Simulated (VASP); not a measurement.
# The (0 0 1) face of NbP2: relaxation and electronic structure, part 3 of 5

Aim: model the (0 0 1) face of NbP2 by a slab and find how far its highest filled level lies below the vacuum. The start is a computed cell from the Materials Project.

VASP 6.6.1, plane waves and PAW; the level of theory is named at each step.

So far. Step 2 (The bulk reference): Energy at zero smearing: -49.26032 eV. Step 4 (Going on with the relaxation): The run ended after 13 ionic steps, 0.070 eV below its first step, once the forces on the free atoms met EDIFFG = -0.03.

## Step 5: Potential and states of the slab

Level of this step: PBEsol; plane waves and PAW (P, Nb_pv) (VASP).

A static run writes the electrostatic potential without exchange and correlation (LVHAR), which is flat in the vacuum and gives the level to count from. The dipole correction cancels the field that unlike faces would set up across the vacuum.

Contents of INCAR:

```
SYSTEM = NbP2
PREC = Normal
ENCUT = 300
EDIFF = 1E-06
NELM = 120
ISMEAR = 0
SIGMA = 0.05
LREAL = .FALSE.
ALGO = Fast
GGA = PS
NBANDS = 70
LORBIT = 11
LWAVE = .TRUE.
LCHARG = .TRUE.
IDIPOL = 3
LDIPOL = .TRUE.
DIPOL = 0.5 0.5 0.495
LVHAR = .TRUE.
LVACPOTAV = .TRUE.
LELF = .TRUE.
NEDOS = 1500
```

Contents of POSCAR:

```
NbP2
1.0
    3.3037299192      0.0000000000      0.0000000000
   -1.6518649596      4.4440017392      0.0000000000
    0.0000000000      0.0000000000     26.4414266875
P Nb
8 4
Direct
    0.3288900900      0.6577801800      0.2836458100
    0.0854034500      0.1708069100      0.2968660800
    0.7762018200      0.5524036400      0.3908260100
    0.0523852700      0.1047705400      0.4401600300
    0.7430454399      0.4860908698      0.5325372689
    0.4958076185      0.9916152370      0.5463017692
    0.1903671896      0.3807343692      0.6218209128
    0.3531370753      0.7062741606      0.6983089733
    0.4908017300      0.9816034600      0.3651060000
    0.3377853600      0.6755707200      0.4658800400
    0.9138139460      0.8276278919      0.6152461228
    0.6318697142      0.2637394184      0.6880550440
```

Contents of KPOINTS:

```
Automatic mesh
0
Gamma
5 5 1
0 0 0
```

Contents of KPOINTS_OPT:

```
Line mode
14
Line-mode
Reciprocal
  0.00000000   0.00000000   0.00000000 GAMMA
  0.56908291  -0.28454146   0.00000000 X

  0.56908291  -0.28454146   0.00000000 X
  0.43091709   0.28454146   0.00000000 A1

  0.43091709   0.28454146   0.00000000 A1
  0.00000000   0.50000000   0.00000000 Y

  0.00000000   0.50000000   0.00000000 Y
  0.00000000   0.00000000   0.00000000 GAMMA
```

The projector-augmented-wave data sets are P and Nb_pv (PBE family, release 64).

The run is started by

```sh
> mpirun -np 2 vasp_std
```

Output:

```text
[banner, memory and clock lines left out]
running    2 mpi-ranks, on    1 nodes
 distrk:  each k-point on    2 cores,    1 groups
 distr:  one band on    1 cores,    2 groups

 POSCAR found type information on POSCAR P Nb
 POSCAR found :  2 types and      12 ions
 [... a notice as in an earlier step ...]

 LDA part: xc-table for (Slater+PW92), standard interpolation
 POSCAR, INCAR and KPOINTS ok, starting setup
 FFT: planning ... GRIDC
 FFT: planning ... GRID_SOFT
 FFT: planning ... GRID
 WAVECAR not read
 entering main loop
       N       E                     dE             d eps       ncg     rms          rms(c)
DAV:   1     0.529256964683E+03    0.52926E+03   -0.29328E+04  1460   0.700E+02
DAV:   2    -0.536937802445E+02   -0.58295E+03   -0.55143E+03  1704   0.323E+02
DAV:   3    -0.985199898677E+02   -0.44826E+02   -0.43520E+02  1984   0.832E+01
DAV:   4    -0.997470659893E+02   -0.12271E+01   -0.12140E+01  2048   0.163E+01
DAV:   5    -0.997714832661E+02   -0.24417E-01   -0.24382E-01  2072   0.214E+00    0.471E+01
RMM:   6    -0.116540621032E+03   -0.16769E+02   -0.16385E+01  1979   0.144E+01    0.236E+01
RMM:   7    -0.492018813636E+03   -0.37548E+03   -0.15552E+02  2211   0.272E+01    0.601E+01
RMM:   8    -0.155678713210E+03    0.33634E+03   -0.14759E+01  1983   0.161E+01    0.274E+01
RMM:   9    -0.100107143494E+03    0.55572E+02   -0.76128E+00  1950   0.810E+00    0.162E+01
RMM:  10    -0.964204571378E+02    0.36867E+01   -0.18386E+00  1849   0.520E+00    0.106E+01
RMM:  11    -0.956708018367E+02    0.74966E+00   -0.92220E-01  1986   0.276E+00    0.699E+00
RMM:  12    -0.949873238284E+02    0.68348E+00   -0.55430E-01  2032   0.213E+00    0.432E+00
RMM:  13    -0.947962893399E+02    0.19103E+00   -0.12624E-01  2058   0.115E+00    0.333E+00
RMM:  14    -0.945717994620E+02    0.22449E+00   -0.22208E-01  2022   0.150E+00    0.907E-01
RMM:  15    -0.946106241669E+02   -0.38825E-01   -0.27989E-02  2006   0.627E-01    0.130E+00
RMM:  16    -0.945704570323E+02    0.40167E-01   -0.56289E-02  1989   0.741E-01    0.692E-01
RMM:  17    -0.945658284066E+02    0.46286E-02   -0.11553E-02  2134   0.346E-01    0.410E-01
RMM:  18    -0.945650109015E+02    0.81751E-03   -0.32796E-03  1922   0.227E-01    0.205E-01
RMM:  19    -0.945642520788E+02    0.75882E-03   -0.63798E-04  2063   0.901E-02    0.105E-01
RMM:  20    -0.945656790175E+02   -0.14269E-02   -0.80307E-04  1942   0.897E-02    0.199E-01
RMM:  21    -0.945647143019E+02    0.96472E-03   -0.23758E-04  1899   0.606E-02    0.336E-02
RMM:  22    -0.945647851934E+02   -0.70892E-04   -0.14559E-04  1847   0.318E-02    0.269E-02
RMM:  23    -0.945648867817E+02   -0.10159E-03   -0.17482E-04  1909   0.371E-02    0.293E-02
RMM:  24    -0.945649546787E+02   -0.67897E-04   -0.40671E-05  1833   0.211E-02    0.115E-02
RMM:  25    -0.945650150457E+02   -0.60367E-04   -0.13382E-05  1620   0.107E-02    0.130E-02
RMM:  26    -0.945651026979E+02   -0.87652E-04   -0.13106E-05  1586   0.999E-03    0.983E-03
RMM:  27    -0.945651541534E+02   -0.51456E-04   -0.30632E-06  1430   0.608E-03    0.459E-03
RMM:  28    -0.945652365455E+02   -0.82392E-04   -0.28649E-06  1424   0.539E-03    0.304E-03
RMM:  29    -0.945652707615E+02   -0.34216E-04   -0.13394E-06  1346   0.410E-03    0.324E-03
RMM:  30    -0.945652895261E+02   -0.18765E-04   -0.94783E-07  1296   0.421E-03    0.387E-03
RMM:  31    -0.945653029400E+02   -0.13414E-04   -0.82126E-07  1298   0.366E-03    0.143E-03
RMM:  32    -0.945653069227E+02   -0.39828E-05   -0.38482E-07  1214   0.268E-03    0.140E-03
RMM:  33    -0.945653079826E+02   -0.10599E-05   -0.20267E-07  1120   0.213E-03    0.110E-03
RMM:  34    -0.945653083538E+02   -0.37116E-06   -0.96311E-08   994   0.143E-03
|                                                                             |
|           W    W    AA    RRRRR   N    N  II  N    N   GGGG   !!!           |
|           W    W   A  A   R    R  NN   N  II  NN   N  G    G  !!!           |
|           W    W  A    A  R    R  N N  N  II  N N  N  G       !!!           |
|           W WW W  AAAAAA  RRRRR   N  N N  II  N  N N  G  GGG   !            |
|           WW  WW  A    A  R   R   N   NN  II  N   NN  G    G                |
|           W    W  A    A  R    R  N    N  II  N    N   GGGG   !!!           |
|                                                                             |
|     Did not find any points to average over, which means that no vacuum     |
|     field-free region was found. Please increase the size of  your cell     |
|     in the dimension of the dipole correction to obtain accurate            |
|     workfunction values.                                                    |
|                                                                             |

   1 F= -.94565308E+02 E0= -.94561634E+02  d E =-.734948E-02
 Start KPOINTS_OPT (optional k-point list driver)
k-point batch [1-9\56]
       N       E                     dE             ncg
DAV:   1    -0.262127201063E+04   -0.77745E+04     1420
DAV:   2    -0.799599550779E+04   -0.53747E+04     1626
DAV:   3    -0.842175848233E+04   -0.42576E+03     1912
DAV:   4    -0.843656940003E+04   -0.14811E+02     1976
DAV:   5    -0.843717096840E+04   -0.60157E+00     2072
DAV:   6    -0.843717972544E+04   -0.87570E-02     1936
DAV:   7    -0.843718028261E+04   -0.55716E-03     2120
DAV:   8    -0.843718029249E+04   -0.98873E-05     1792
DAV:   9    -0.843718029284E+04   -0.34983E-06     1288
[...]
k-point batch [55-56\56]
       N       E                     dE             ncg
DAV:   1     0.139286315819E+04   -0.56985E+03      312
DAV:   2     0.161172254327E+03   -0.12317E+04      336
DAV:   3     0.524286678573E+02   -0.10874E+03      432
DAV:   4     0.481424077297E+02   -0.42863E+01      456
DAV:   5     0.480132906165E+02   -0.12912E+00      456
DAV:   6     0.480104304142E+02   -0.28602E-02      448
DAV:   7     0.480103059494E+02   -0.12446E-03      472
DAV:   8     0.480103025837E+02   -0.33658E-05      416
DAV:   9     0.480103024053E+02   -0.17834E-06      312
 writing wavefunctions
```

Run time: 1.7 min. Hardware: 2 MPI ranks of Intel Xeon 6975P-C (Granite Rapids), shared host; peak memory 0.43 GiB; 3.4 min of CPU time.

OUTCAR, selected parts (step 5):

```text
   k-points           NKPTS =      9   k-points in BZ     NKDIM =      9   number of bands    NBANDS=     70

   NELECT =      84.0000    total number of electrons

 dipolmoment           0.000000      0.000000     -0.140656 electrons x Angstroem

 E-fermi :   1.2464

 k-point     1 :       0.0000    0.0000    0.0000
  band No.  band energies     occupation
    ...
     37      -0.0487      2.00000
     38       0.2526      2.00000
     39       0.3538      2.00000
     40       0.5896      2.00000
     41       0.7297      2.00000
     42       1.2902      0.21566
     43       1.4526      0.00000
     44       1.6805      0.00000
     45       2.1554      0.00000
     46       2.6511      0.00000
    ...

  Total       -6.4143914     -8.1313289     -1.7763262      0.0000000     -0.1892393      0.0000000
  in kB      -26.4729536    -33.5589583     -7.3311089      0.0000000     -0.7810130      0.0000000
  external PRESSURE =     -22.4543403 kB  Pullay stress =       0.0000000 kB

 POSITION                                       TOTAL-FORCE (eV/Angst)
 -----------------------------------------------------------------------------------
      0.00000      2.92318      7.50000         0.000000      0.558027     -0.697900
     -0.00000      0.75907      7.84956        -0.000000     -0.674308      1.056346
      1.65186      2.45488     10.33400        -0.000000     -0.159047      0.062086
      0.00000      0.46560     11.63846         0.000000      0.183207      0.026076
      1.65186      2.16019     14.08105         0.000000      0.018632      0.013369
      0.00000      4.40674     14.44500         0.000000      0.007901      0.013267
      0.00000      1.69198     16.44183         0.000000     -0.011290     -0.016717
     -0.00000      3.13868     18.46429         0.000000     -0.020670     -0.011851
      0.00000      4.36225      9.65392         0.000000      0.160912     -0.183768
     -0.00000      3.00224     12.31853         0.000000     -0.032258     -0.258203
      1.65186      3.67798     16.26799         0.000000     -0.011225      0.010561
      1.65186      1.17206     18.19316         0.000000     -0.019881     -0.013266
 -----------------------------------------------------------------------------------
    total drift:                               -0.000420      0.000408      0.001684

  FREE ENERGIE OF THE ION-ELECTRON SYSTEM (eV)
  ---------------------------------------------------
  free  energy   TOTEN  =       -94.5653083538 eV

  energy  without entropy=      -94.5579588768  energy(sigma->0) =      -94.56163362

 vacuum level on the upper side and lower side of the slab         5.197         6.932

[... 7 parts as in an earlier step ...]

[... 9 further parts left out ...]
```

Numbers from this step:

```yaml
electronic_cycles: 34
fermi_energy: 1.246 eV
dos_at_the_fermi_level: 5.230 states/eV/cell
dipole_moment: 0, 0, -0.1407 e·Å
vacuum_levels: 5.197, 6.932 eV
work_functions_of_the_upper_and_lower_face: 3.951, 5.686 eV
```

Electronic bands along the path, in eV, zero at the Fermi level; # counts the bands kept:

```csv
point,#22,#23,#24,#25,#26,#27,#28,#29
Γ,-0.89,-0.66,-0.52,0.04,0.21,0.43,0.91,1.40
0.54 of the way,-1.30,-1.01,-0.81,-0.31,-0.18,0.34,0.88,1.46
X,-1.32,-1.09,-0.83,-0.46,-0.13,0.38,1.19,1.54
0.46 of the way,-1.48,-1.17,-0.34,0.11,0.38,0.55,1.14,1.49
A1,-1.32,-1.09,-0.83,-0.46,-0.13,0.38,1.19,1.54
0.46 of the way,-1.06,-0.99,-0.68,-0.17,0.20,0.50,0.72,0.90
Y,-0.64,-0.41,-0.09,0.18,0.29,0.45,0.54,0.73
0.46 of the way,-0.96,-0.70,-0.41,-0.25,0.03,0.45,0.85,1.17
Γ,-0.89,-0.66,-0.52,0.04,0.21,0.43,0.91,1.40
```

Of the projections kept (P, Nb), the largest for each band there; the rest of the weight can lie on other orbitals:

```csv
point,#22,#23,#24,#25,#26,#27,#28,#29
Γ,Nb 0.68,Nb 0.60,Nb 0.60,P 0.55,Nb 0.78,Nb 0.71,Nb 0.59,Nb 0.69
X,Nb 0.62,Nb 0.77,P 0.67,Nb 0.82,P 0.64,Nb 0.77,Nb 0.86,Nb 0.84
A1,Nb 0.62,Nb 0.77,P 0.67,Nb 0.82,P 0.64,Nb 0.77,Nb 0.86,Nb 0.84
Y,Nb 0.81,Nb 0.67,Nb 0.72,Nb 0.75,Nb 0.96,Nb 0.75,P 0.72,Nb 0.95
Γ,Nb 0.68,Nb 0.60,Nb 0.60,P 0.55,Nb 0.78,Nb 0.71,Nb 0.59,Nb 0.69
```

The density of states has structure finer than the step of the table below, so its rows give means over 1 eV, whole bins alone (the curve runs from -12.0 to 7.98 eV). Peaks (eV: height): total -1.7: 16.2, -1.1: 14.7, 3.6: 13.9, 5.1: 14.8; P s -11.5: 3.38, -11.0: 3.02, -9.7: 3.91, -9.5: 4.37; P p -3.2: 3.54, -2.9: 3.27, -2.5: 3.19, -1.7: 3.66; Nb s 6.2: 0.837, 6.4: 0.541, 6.5: 0.683, 7.2: 0.741; Nb d -1.1: 6.09, 2.0: 6.44, 2.7: 6.80, 3.2: 6.27.

The density of states by energy, zero at the Fermi level; means over each step; values in states/eV/cell:

```csv
energy (eV),total,P s,P p,Nb s,Nb d
-11,2.86,1.36,0.0863,0.0531,0.0963
-10,3.61,1.69,0.103,0.0520,0.235
-9,2.70,1.29,0.0972,0.0376,0.188
-8,1.05,0.491,0.0598,0.0135,0.0665
-7,0.689,0.286,0.0603,0.0127,0.0523
-6,3.76,0.102,0.991,0.250,0.513
-5,4.90,0.152,1.30,0.216,0.754
-4,6.76,0.221,1.80,0.219,1.26
-3,8.77,0.170,2.21,0.138,2.32
-2,9.55,0.128,2.17,0.0717,3.14
-1,7.67,0.104,1.61,0.0573,2.95
0,5.54,0.129,1.10,0.0448,2.06
1,5.76,0.131,0.726,0.0465,2.93
2,6.86,0.300,0.929,0.0461,3.45
3,8.35,0.389,1.06,0.0793,4.26
4,8.99,0.283,1.60,0.146,3.58
5,8.81,0.178,1.84,0.152,2.79
6,8.21,0.127,1.29,0.369,1.70
7,5.02,0.0900,0.464,0.327,0.630
```

Zero at the Fermi level. Planar average of the electrostatic potential against height:

```csv
height (Å),planar average of the electrostatic potential (eV)
0.0,5.44
0.5,5.69
1.0,5.69
1.5,5.69
2.0,5.69
2.5,5.69
3.0,5.69
3.5,5.69
4.0,5.69
4.5,5.68
5.0,5.66
5.5,5.57
6.0,5.17
6.5,3.43
7.0,-3.67
7.5,-15.0
8.0,-12.6
8.5,-2.33
9.0,-1.40
9.5,-4.60
10.0,-10.4
10.5,-10.2
11.0,-5.47
11.5,-10.5
12.0,-10.2
12.5,-4.51
13.0,-1.65
13.5,-3.67
14.0,-13.9
14.5,-14.5
15.0,-4.24
15.5,-2.71
16.0,-9.78
16.5,-13.6
17.0,-7.04
17.5,-3.99
18.0,-9.49
18.5,-12.9
19.0,-5.55
19.5,1.26
20.0,3.23
20.5,3.76
21.0,3.90
21.5,3.94
22.0,3.95
22.5,3.95
23.0,3.96
23.5,3.96
24.0,3.96
24.5,3.96
25.0,3.96
25.5,3.96
26.0,4.28
```

Density of states in the PAW spheres, an atom over height of the layer and energy from the Fermi level.

Values in states/eV, 22 rows by 12 columns, each cell a mean:
```
0.29 0.25 0.50 0.06 0.08 0.42 0.11 0.08 0.63 0.08 1.32 0.19
0.47 0.35 0.45 0.09 0.04 0.23 0.06 0.05 0.32 0.09 1.34 0.11
0.54 0.38 0.75 0.11 0.09 0.40 0.08 0.13 0.38 0.04 0.89 0.08
0.33 0.30 0.64 0.20 0.18 0.57 0.10 0.17 0.55 0.08 0.94 0.14
0.32 0.23 0.94 0.33 0.27 0.84 0.22 0.26 0.85 0.18 1.19 0.18
0.25 0.21 0.82 0.33 0.28 1.01 0.25 0.19 0.60 0.09 0.47 0.11
0.26 0.30 1.26 0.40 0.42 1.21 0.35 0.26 0.59 0.13 0.41 0.14
0.21 0.33 0.97 0.30 0.44 1.19 0.38 0.39 1.01 0.19 0.63 0.28
0.22 0.28 0.62 0.24 0.29 0.93 0.40 0.41 0.98 0.27 0.67 0.38
0.18 0.19 0.55 0.28 0.26 0.62 0.28 0.33 0.78 0.33 0.66 0.38
0.20 0.25 0.46 0.23 0.22 0.41 0.19 0.20 0.53 0.22 0.55 0.42
0.19 0.23 0.46 0.32 0.31 0.39 0.19 0.21 0.55 0.34 0.51 0.43
0.15 0.18 0.30 0.23 0.21 0.30 0.19 0.20 0.54 0.47 0.51 0.35
0.20 0.21 0.24 0.14 0.10 0.18 0.13 0.15 0.39 0.31 0.38 0.29
0.17 0.18 0.40 0.32 0.29 0.33 0.17 0.16 0.31 0.26 0.25 0.20
0.06 0.07 0.23 0.20 0.20 0.27 0.14 0.15 0.26 0.22 0.18 0.11
0.01 0.02 0.12 0.11 0.14 0.30 0.34 0.28 0.43 0.41 0.31 0.16
0.01 0.01 0.04 0.03 0.06 0.14 0.20 0.19 0.23 0.21 0.17 0.09
0.01 0.01 0.01 0.00 0.01 0.02 0.02 0.02 0.04 0.04 0.02 0.01
0.10 0.10 0.03 0.00 0.00 0.00 0.00 0.00 0.00 0.00 0.00 0.00
0.29 0.27 0.08 0.00 0.00 0.00 0.00 0.00 0.00 0.00 0.00 0.00
0.22 0.20 0.06 0.00 0.00 0.01 0.05 0.05 0.01 0.00 0.00 0.00
```
Columns: height of the layer (Å) from 7.5 to 18.5 (not evenly spaced); rows upwards: energy from the Fermi level (eV) from -7.9 to 0.5.

Force by atom:

```csv
atom,x (eV/Å),y (eV/Å),z (eV/Å),size
P1,0.00,0.56,-0.70,0.89
P2,0.00,-0.67,1.06,1.25
P3,0.00,-0.16,0.06,0.17
P4,0.00,0.18,0.03,0.19
P5,0.00,0.02,0.01,0.02
P6,0.00,0.01,0.01,0.02
P7,0.00,-0.01,-0.02,0.02
P8,0.00,-0.02,-0.01,0.02
Nb9,0.00,0.16,-0.18,0.24
Nb10,0.00,-0.03,-0.26,0.26
Nb11,0.00,-0.01,0.01,0.02
Nb12,0.00,-0.02,-0.01,0.02
```

Valence density in the ca plane at fractional y = 0.676, with atoms of P and Nb within 0.2 Å of it. It is the smooth field of the valence electrons, not physical close to the nuclei.

Ten steps, logarithmic in the rise over the least value, from '0' (0.0 e/Å³) to '9' (4.4 e/Å³), each cell a mean:
```
00000000000000011233222346665543334455545677
00000000000000011222222356655543334555545678
00000000000000012333332345665444444455444567
00000000000000123455543345555457765444433455
00000000000000134555554334444579986443333344
00000000000000135631554333344589997433333344
00000000000000135654554333444579987443333344
00000000000000124555543334554467875444333444
00000000000000012444433345555445554444444566
```
Columns run along c (16.0 Å, from fractional 0.03 to 0.63 of the cell), rows up along a (3.3 Å). Atoms in or near the plane, at fractional coordinates: P at (0.28, 0.33), Nb at (0.47, 0.34).

ELF in the ca plane at fractional y = 0.676, with atoms of P and Nb within 0.2 Å of it. It is the smooth field of the valence electrons, not physical close to the nuclei.

Ten even steps from '0' (0.00) to '9' (0.96), each cell a mean:
```
00000000000000012332111378767653224666774333
00000000000000012232101478766653235666774333
00000000001000245665422368877632223566653233
00000000000002578987764246787433333355432122
00000000000425799986786223454233123233221234
00000000000145899964797311233231003222211245
00000000000135899975787312354232013223211244
00000000001013689987775235776333333244332123
00000000000001357876542368887532222466553223
```
Columns run along c (16.0 Å, from fractional 0.03 to 0.63 of the cell), rows up along a (3.3 Å). Atoms in or near the plane, at fractional coordinates: P at (0.28, 0.33), Nb at (0.47, 0.34).

Electrostatic potential energy in the ca plane at fractional y = 0.676, with atoms of P and Nb within 0.2 Å of it. With pseudopotentials it is smooth inside the atoms' cores, unlike the true potential.

Ten even steps from '0' (-44 eV) to '9' (7 eV), each cell a mean:
```
99999999999999999999999984015888888766787655
99999999999999999999999983005888888766787655
99999999999999999988899986336887788877888666
99999999999999999754789988778876667888888777
99999999999999998300278988888765456888999888
99999999999999997100068888898754446789999988
99999999999999997200168888888754456789999888
99999999999999998622589988888765567888898877
99999999999999999887899987567877778888888766
```
Columns run along c (16.0 Å, from fractional 0.03 to 0.63 of the cell; values clipped at the 3rd and 97th percentile), rows up along a (3.3 Å). Atoms in or near the plane, at fractional coordinates: P at (0.28, 0.33), Nb at (0.47, 0.34).

The density of states holds every band computed, so its fall toward the upper end of the range is no gap.

The map of layer states is cut here 0.5 eV above the Fermi level, so it leaves out the states above that.

The vacuum level lies 3.95 eV above the Fermi level at the upper face; the two faces differ by 1.74 eV, the step that the slab's dipole of -0.141 e·Å makes.

VASP counts the dipole in electrons times Å, so a positive number points the physical dipole along −c.

The program found no field-free point at its default tolerance, but its printed level agrees with the flat part of the planar average.

On this mesh the fine structure of the density of states is sampling noise, and high empty states may be cut by the number of bands.

(Part 3 of 5 ends here.)

[Lines on the potential files, build, host, timing and source positions are cut from VASP's logs without a mark.]

[Logs are printed without paths, hosts, clocks, repeated set-up lines and the standing remarks that a program may print on its own settings, such as how far it seeks lower states.]

[Hosts, paths, dates, database ids (printed as entryN), source tags and the programs' standing remarks are cut or masked in the printed files.]

[In band tables of VASP the shares of atoms and orbitals are scaled to a sum of 1 inside the atoms' spheres.]

[Runs that stopped without an error message from VASP are left out.]
